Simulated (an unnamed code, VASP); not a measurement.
# Cross-check of Ni (Ni wire along [100], 16 atoms a period) between VASP and the unnamed code, part 2 of 2

Aim: how closely do two programs agree when they are given the same cell, functional and k mesh? The cell is taken from a series of runs on this material, whose earlier steps may have relaxed, scaled, displaced or heated it; both programs get it as it stands.

VASP 6.6.1 and the unnamed code.

So far: Set-up; the unnamed code: single point, PBEsol.

**3. VASP: single point, PBEsol**

Level of this step: PBEsol, spin-polarised from a ferromagnetic start; plane waves and PAW (Ni) (VASP).

The same cell, functional, mesh and smearing now go to VASP, with its own data sets.

Lines of VASP's logs that name or quote its potential files are left out.

The input, INCAR:

```
SYSTEM = Ni
PREC = Accurate
ENCUT = 520
EDIFF = 1E-06
NELM = 200
ISMEAR = -1
SIGMA = 0.05
LREAL = .FALSE.
ALGO = Normal
GGA = PS
NBANDS = 114
ISPIN = 2
MAGMOM = 0.8 0.77 0.75 0.72 0.73 0.72 0.72 0.74 0.68 0.76 0.7 0.76 0.79 0.75 0.74 0.74
LASPH = .TRUE.
LMAXMIX = 4
LORBIT = 11
LWAVE = .FALSE.
LCHARG = .FALSE.
ISIF = 2
GGA_COMPAT = .FALSE.
KPAR = 4
```

The input, POSCAR:

```
Ni
1.0
   13.8400000000      0.0000000000      0.0000000000
    0.0000000000     12.0800000000      0.0000000000
    0.0000000000      0.0000000000      2.4238224731
Ni
16
Direct
    0.2155641830      0.4068876170      0.0000000000
    0.3223963680      0.2494921110      0.0000000000
    0.3045147780      0.5780912620      0.0000000000
    0.5207825340      0.4166980250      0.0000000000
    0.5129576950      0.7553624670      0.0000000000
    0.6272494770      0.2524635400      0.0000000000
    0.6189102240      0.5899754670      0.0000000000
    0.8284469940      0.4339618750      0.0000000000
    0.3660621900      0.4145127970      0.5000000000
    0.3612066950      0.7402003600      0.5000000000
    0.4743911940      0.2461418690      0.5000000000
    0.4630928610      0.5837414940      0.5000000000
    0.6761112980      0.4230144560      0.5000000000
    0.6647703230      0.7552876630      0.5000000000
    0.7800712490      0.2674206040      0.5000000000
    0.7721424570      0.5953576660      0.5000000000
```

The input, KPOINTS:

```
Automatic mesh
0
Gamma
1 1 25
0 0 0
```

PAW data sets: Ni (PBE family, release 64).

The run is started by

```
$ mpirun -np 4 vasp_std
```

Numbers of over 12 decimals in the logs are rounded to 6 here.

Log:

```text
[banner, memory and clock lines left out]
running    4 mpi-ranks, on    1 nodes
 distrk:  each k-point on    1 cores,    4 groups
 distr:  one band on    1 cores,    1 groups

 POSCAR found type information on POSCAR Ni
 POSCAR found :  1 types and      16 ions
|                                                                             |
|               ----> ADVICE to this user running VASP <----                  |
|                                                                             |
|     You enforced a specific xc type in the INCAR file but a different       |
|     [... a line on the potential file left out ...]
|     I HOPE YOU KNOW WHAT YOU ARE DOING!                                     |
|                                                                             |

 LDA part: xc-table for (Slater+PW92), standard interpolation
 POSCAR, INCAR and KPOINTS ok, starting setup
 FFT: planning ... GRIDC
 FFT: planning ... GRID_SOFT
 FFT: planning ... GRID
 WAVECAR not read
 entering main loop
       N       E                     dE             d eps       ncg     rms          rms(c)
DAV:   1     0.123151370860E+04    0.12315E+04   -0.68625E+04  5936   0.160E+03
DAV:   2     0.245925443352E+02   -0.12069E+04   -0.11375E+04  5928   0.347E+02
DAV:   3    -0.978617372256E+02   -0.12245E+03   -0.10578E+03  6052   0.147E+02
DAV:   4    -0.102265640131E+03   -0.44039E+01   -0.43498E+01  6502   0.313E+01
DAV:   5    -0.102335052398E+03   -0.69412E-01   -0.69403E-01  7992   0.294E+00    0.394E+01
DAV:   6    -0.112779682147E+03   -0.10445E+02   -0.14095E+02  6694   0.133E+02    0.676E+01
DAV:   7    -0.105225714933E+03    0.75540E+01   -0.11509E+02  6706   0.147E+02    0.449E+01
DAV:   8    -0.981554060990E+02    0.70703E+01   -0.34170E+01  6604   0.875E+01    0.539E+01
DAV:   9    -0.921655108206E+02    0.59899E+01   -0.49947E+01  6792   0.668E+01    0.333E+01
DAV:  10    -0.975003312535E+02   -0.53348E+01   -0.19778E+01  6732   0.708E+01    0.560E+01
DAV:  11    -0.928517827220E+02    0.46485E+01   -0.40692E+01  7096   0.501E+01    0.373E+01
DAV:  12    -0.898380492577E+02    0.30137E+01   -0.16190E+01  6452   0.528E+01    0.330E+01
DAV:  13    -0.878627925346E+02    0.19753E+01   -0.96530E+00  7026   0.322E+01    0.271E+01
DAV:  14    -0.877259364029E+02    0.13686E+00   -0.88104E+00  6564   0.338E+01    0.299E+01
[...]
DAV:  46    -0.860083489327E+02   -0.23874E-04   -0.15843E-05  6208   0.343E-02    0.367E-02
DAV:  47    -0.860083868015E+02   -0.37869E-04   -0.90141E-06  6070   0.314E-02    0.203E-02
DAV:  48    -0.860084216969E+02   -0.34895E-04   -0.76023E-06  5632   0.244E-02    0.174E-02
DAV:  49    -0.860084390755E+02   -0.17379E-04   -0.33291E-06  4954   0.189E-02    0.977E-03
DAV:  50    -0.860084504258E+02   -0.11350E-04   -0.16837E-06  4278   0.129E-02    0.978E-03
DAV:  51    -0.860084572127E+02   -0.67869E-05   -0.10270E-06  4184   0.930E-03    0.527E-03
DAV:  52    -0.860084612081E+02   -0.39954E-05   -0.64021E-07  4190   0.491E-03    0.415E-03
DAV:  53    -0.860084620945E+02   -0.88642E-06   -0.27577E-07  3928   0.427E-03
   1 F= -.86008462E+02 E0= -.85864670E+02  d E =-.287584E+00  mag=    11.1026
```

From OUTCAR (step 3):

```text
ion  position               nearest neighbor table
   1  0.216  0.407  0.000-   3 2.41   2 2.41   9 2.41   9 2.41
   2  0.322  0.249  0.000-   1 2.41   9 2.41   9 2.41  11 2.43  11 2.43
   3  0.305  0.578  0.000-   1 2.41  10 2.43  10 2.43   9 2.47   9 2.47  12 2.51  12 2.51
   4  0.521  0.417  0.000-   9 2.46   9 2.46  13 2.47  13 2.47   6 2.47  11 2.48  11 2.48  12 2.49
                            12 2.49   7 2.50
   5  0.513  0.755  0.000-  14 2.43  14 2.43  10 2.43  10 2.43   7 2.48  12 2.50  12 2.50
   6  0.627  0.252  0.000-  11 2.44  11 2.44  15 2.44  15 2.44   4 2.47  13 2.48  13 2.48
   7  0.619  0.590  0.000-  14 2.42  14 2.42  16 2.44  16 2.44  12 2.47  12 2.47   5 2.48  13 2.48
                            13 2.48   4 2.50
   8  0.828  0.434  0.000-  16 2.42  16 2.42  13 2.44  13 2.44  15 2.44  15 2.44
   9  0.366  0.415  0.500-   2 2.41   2 2.41   1 2.41   1 2.41  12 2.45   4 2.46   4 2.46   3 2.47
                             3 2.47  11 2.53
  10  0.361  0.740  0.500-  12 2.36   5 2.43   5 2.43   3 2.43   3 2.43
  11  0.474  0.246  0.500-   2 2.43   2 2.43   6 2.44   6 2.44   4 2.48   4 2.48   9 2.53
  12  0.463  0.584  0.500-  10 2.36   9 2.45   7 2.47   7 2.47   4 2.49   4 2.49   5 2.50   5 2.50
                             3 2.51   3 2.51
  13  0.676  0.423  0.500-  15 2.37   8 2.44   8 2.44   4 2.47   4 2.47  16 2.47   7 2.48   7 2.48
                             6 2.48   6 2.48
  14  0.665  0.755  0.500-   7 2.42   7 2.42   5 2.43   5 2.43  16 2.44
  15  0.780  0.267  0.500-  13 2.37   8 2.44   8 2.44   6 2.44   6 2.44
  16  0.772  0.595  0.500-   8 2.42   8 2.42  14 2.44   7 2.44   7 2.44  13 2.47

  LATTYP: Found a simple orthorhombic cell.
 ALAT       =     2.4238224731
 B/A-ratio  =     4.9838633539
 C/A-ratio  =     5.7099891405

 Subroutine GETGRP returns: Found  2 space group operations
 (whereof  2 operations were pure point group operations)

The static configuration has the point symmetry C_1h.

 Found     13 irreducible k-points:

   k-points           NKPTS =     13   k-points in BZ     NKDIM =     13   number of bands    NBANDS=    114

   dimension x,y,z NGX =   108 NGY =   90 NGZ =   18
   dimension x,y,z NGXF=   216 NGYF=  180 NGZF=   36

   ENCUT  =  520.0 eV  38.22 Ry    6.18 a.u.  25.73 22.46  4.51*2*pi/ulx,y,z

   NELECT =     160.0000    total number of electrons

 k-points in reciprocal lattice and weights: Automatic mesh
   0.00000000  0.00000000  0.00000000       0.040
   0.00000000  0.00000000  0.04000000       0.080
   0.00000000  0.00000000  0.08000000       0.080
   0.00000000  0.00000000  0.12000000       0.080
   0.00000000  0.00000000  0.16000000       0.080
   0.00000000  0.00000000  0.20000000       0.080
   0.00000000  0.00000000  0.24000000       0.080
   0.00000000  0.00000000  0.28000000       0.080
   0.00000000  0.00000000  0.32000000       0.080
   0.00000000  0.00000000  0.36000000       0.080
   0.00000000  0.00000000  0.40000000       0.080
   0.00000000  0.00000000  0.44000000       0.080
   0.00000000  0.00000000  0.48000000       0.080

 average (electrostatic) potential at core
       1 -89.3935       2 -89.4557       3 -89.5740       4 -89.8244       5 -89.5707
       6 -89.5690       7 -89.8499       8 -89.5010       9 -89.8329      10 -89.4981
      11 -89.5531      12 -89.8475      13 -89.9147      14 -89.4339      15 -89.4464
      16 -89.4995

 E-fermi :   1.3426

 spin component 1
 k-point     1 :       0.0000    0.0000    0.0000
  band No.  band energies     occupation
    ...
     86       0.8125      0.99998
     87       0.8272      0.99997
     88       0.8762      0.99991
     89       0.9183      0.99979
     90       1.2276      0.90887
     91       1.5845      0.00786
     92       1.6749      0.00130
     93       1.9362      0.00001
     94       2.1640      0.00000
     95       2.5909      0.00000
    ...

 k-point     2 :       0.0000    0.0000    0.0400
  band No.  band energies     occupation
    ...
     86       0.7953      0.99998
     87       0.8073      0.99998
     88       0.8666      0.99993
     89       0.9427      0.99966
     90       1.3276      0.57421
     91       1.6816      0.00114
     92       1.7822      0.00015
     93       2.0302      0.00000
     94       2.2559      0.00000
     95       2.6526      0.00000
    ...

 k-point     3 :       0.0000    0.0000    0.0800
  band No.  band energies     occupation
    ...
     85       0.7173      1.00000
     86       0.7887      0.99998
     87       0.8320      0.99996
     88       0.8807      0.99990
     89       1.1035      0.99169
     90       1.5506      0.01536
     91       1.9037      0.00001
     92       2.0410      0.00000
     93       2.2509      0.00000
     94       2.5243      0.00000
    ...

 k-point     4 :       0.0000    0.0000    0.1200
  band No.  band energies     occupation
    ...
     85       0.7078      1.00000
     86       0.7917      0.99998
     87       0.9521      0.99959
     88       1.0284      0.99814
     89       1.3194      0.61404
     90       1.8331      0.00005
     91       2.1847      0.00000
     92       2.3774      0.00000
     93       2.5416      0.00000
     94       2.9206      0.00000
    ...

 k-point     5 :       0.0000    0.0000    0.1600
  band No.  band energies     occupation
    ...
     84       0.7254      1.00000
     85       0.7758      0.99999
     86       0.8020      0.99998
     87       1.1281      0.98649
     88       1.2316      0.90202
     89       1.5738      0.00971
     90       2.1556      0.00000
     91       2.5058      0.00000
     92       2.7602      0.00000
     93       2.8890      0.00000
    ...

 k-point     6 :       0.0000    0.0000    0.2000
  band No.  band energies     occupation
    ...
     82       0.6604      1.00000
     83       0.7002      1.00000
     84       0.7442      0.99999
     85       0.7806      0.99999
     86       0.9326      0.99973
     87       1.3430      0.49813
     88       1.4768      0.06387
     89       1.8618      0.00003
     90       2.5132      0.00000
     91       2.8638      0.00000
    ...

  Total       -8.5006242     -7.9060993    -10.3366277      0.0029134      0.0000000      0.0000000
  in kB      -33.6091529    -31.2585635    -40.8682109      0.0115188      0.0000000      0.0000000
  external PRESSURE =     -35.2453091 kB  Pullay stress =       0.0000000 kB

  energy-cutoff  :      520.00
  volume of cell :      405.23
      direct lattice vectors                 reciprocal lattice vectors
    13.840000000  0.000000000  0.000000000     0.072254335  0.000000000  0.000000000
     0.000000000 12.080000000  0.000000000     0.000000000  0.082781457  0.000000000
     0.000000000  0.000000000  2.423822473     0.000000000  0.000000000  0.412571470

 POSITION                                       TOTAL-FORCE (eV/Angst)
 -----------------------------------------------------------------------------------
      2.98341      4.91520      0.00000         0.455941      0.027020      0.000000
      4.46197      3.01386      0.00000         0.233564      0.384514      0.000000
      4.21448      6.98334      0.00000         0.308546     -0.118689      0.000000
      7.20763      5.03371      0.00000         0.001977      0.002849      0.000000
      7.09933      9.12478      0.00000         0.012174     -0.345710      0.000000
      8.68113      3.04976      0.00000        -0.012879      0.336249      0.000000
      8.56572      7.12690      0.00000         0.013664      0.000649      0.000000
     11.46571      5.24226      0.00000        -0.416607     -0.010922      0.000000
      5.06630      5.00731      1.21191        -0.016825     -0.008639      0.000000
      4.99910      8.94162      1.21191         0.259107     -0.348885      0.000000
      6.56557      2.97339      1.21191        -0.008711      0.332772      0.000000
      6.40921      7.05160      1.21191        -0.008257     -0.004999      0.000000
      9.35738      5.11001      1.21191         0.007276      0.004768      0.000000
      9.20042      9.12387      1.21191        -0.229057     -0.379726      0.000000
     10.79619      3.23044      1.21191        -0.280714      0.355149      0.000000
     10.68645      7.19192      1.21191        -0.319199     -0.226401      0.000000
 -----------------------------------------------------------------------------------
    total drift:                                0.004808      0.003944      0.000006

  FREE ENERGIE OF THE ION-ELECTRON SYSTEM (eV)
  ---------------------------------------------------
  free  energy   TOTEN  =       -86.0084620945 eV

  energy  without entropy=      -85.7208779309  energy(sigma->0) =      -85.86467001

 total charge
# of ion       s       p       d       tot
------------------------------------------
    1        0.488   0.291   8.350   9.129
    2        0.498   0.342   8.340   9.180
    3        0.497   0.413   8.320   9.230
    4        0.506   0.524   8.326   9.355
    5        0.501   0.417   8.318   9.237
    6        0.503   0.415   8.318   9.237
    7        0.509   0.535   8.329   9.374
    8        0.505   0.383   8.330   9.218
    9        0.516   0.546   8.339   9.401
   10        0.510   0.344   8.333   9.186
   11        0.505   0.416   8.317   9.237
   12        0.504   0.522   8.326   9.352
   13        0.509   0.537   8.325   9.371
   14        0.500   0.334   8.340   9.174
   15        0.504   0.332   8.341   9.177
   16        0.496   0.380   8.331   9.206
--------------------------------------------------
tot          8.052   6.731 133.283 148.065

 magnetization (x)
# of ion       s       p       d       tot
------------------------------------------
    1       -0.000  -0.013   0.783   0.770
    2       -0.001  -0.016   0.756   0.740
    3       -0.005  -0.022   0.740   0.713
    4       -0.007  -0.024   0.704   0.674
    5       -0.005  -0.024   0.721   0.692
    6       -0.005  -0.024   0.712   0.683
    7       -0.007  -0.024   0.711   0.680
    8       -0.004  -0.024   0.730   0.703
    9       -0.008  -0.023   0.672   0.642
   10       -0.002  -0.019   0.748   0.727
   11       -0.007  -0.024   0.688   0.657
   12       -0.007  -0.024   0.741   0.710
   13       -0.008  -0.025   0.774   0.741
   14       -0.002  -0.016   0.735   0.717
   15       -0.001  -0.016   0.728   0.711
   16       -0.004  -0.021   0.736   0.711
--------------------------------------------------
tot         -0.072  -0.338  11.679  11.269

[... 6 further parts left out ...]
```

**4. Comparison**

Known differences besides the potentials themselves: VASP starts from the moments at which the unnamed code ended; the data sets hold 288 valence electrons in the unnamed code (on its default PAW (the set named soft_2) files) and 160 in VASP; the cutoff is 420 eV in the unnamed code and 520 eV in VASP; the unnamed code makes its cores anew for this functional, VASP keeps those of its PBE data sets; site moments are counted in spheres of each program's own size. Total energies have different zeros and are not compared.

Compared:

```
           quantity  unnamed  VASP  difference
  total moment (μB)   11.27  11.10       +0.16
 moment on Ni1 (μB)    0.80   0.77       +0.03
moment on Ni13 (μB)    0.79   0.74       +0.05
 moment on Ni2 (μB)    0.77   0.74       +0.03
moment on Ni10 (μB)    0.76   0.73       +0.03
moment on Ni14 (μB)    0.75   0.72       +0.03
 moment on Ni3 (μB)    0.75   0.71       +0.04
moment on Ni15 (μB)    0.74   0.71       +0.03
moment on Ni16 (μB)    0.74   0.71       +0.03
```

**5. Summary of results**

```
difference in total moment (single point, PBEsol) : 0.16 μB
```

The difference in total moment is 0.16 μB (single point, PBEsol). The data sets hold unlike numbers of valence electrons (288 in the unnamed code and 160 in VASP), so part of the differences may come from the potentials. Such differences can come from data sets, numerical settings and the points named under the comparisons, not from the functional's error against experiment.

[Lines on the potential files, build, host, timing and source positions are cut from VASP's logs without a mark.]

[Logs are printed without paths, hosts, clocks, repeated set-up lines and the standing remarks that a program may print on its own settings, such as how far it seeks lower states.]

[Hosts, paths, dates, database ids (printed as entryN), source tags and the programs' standing remarks are cut or masked in the printed files.]

[VASP runs that did not converge can be left out without a line of their own.]
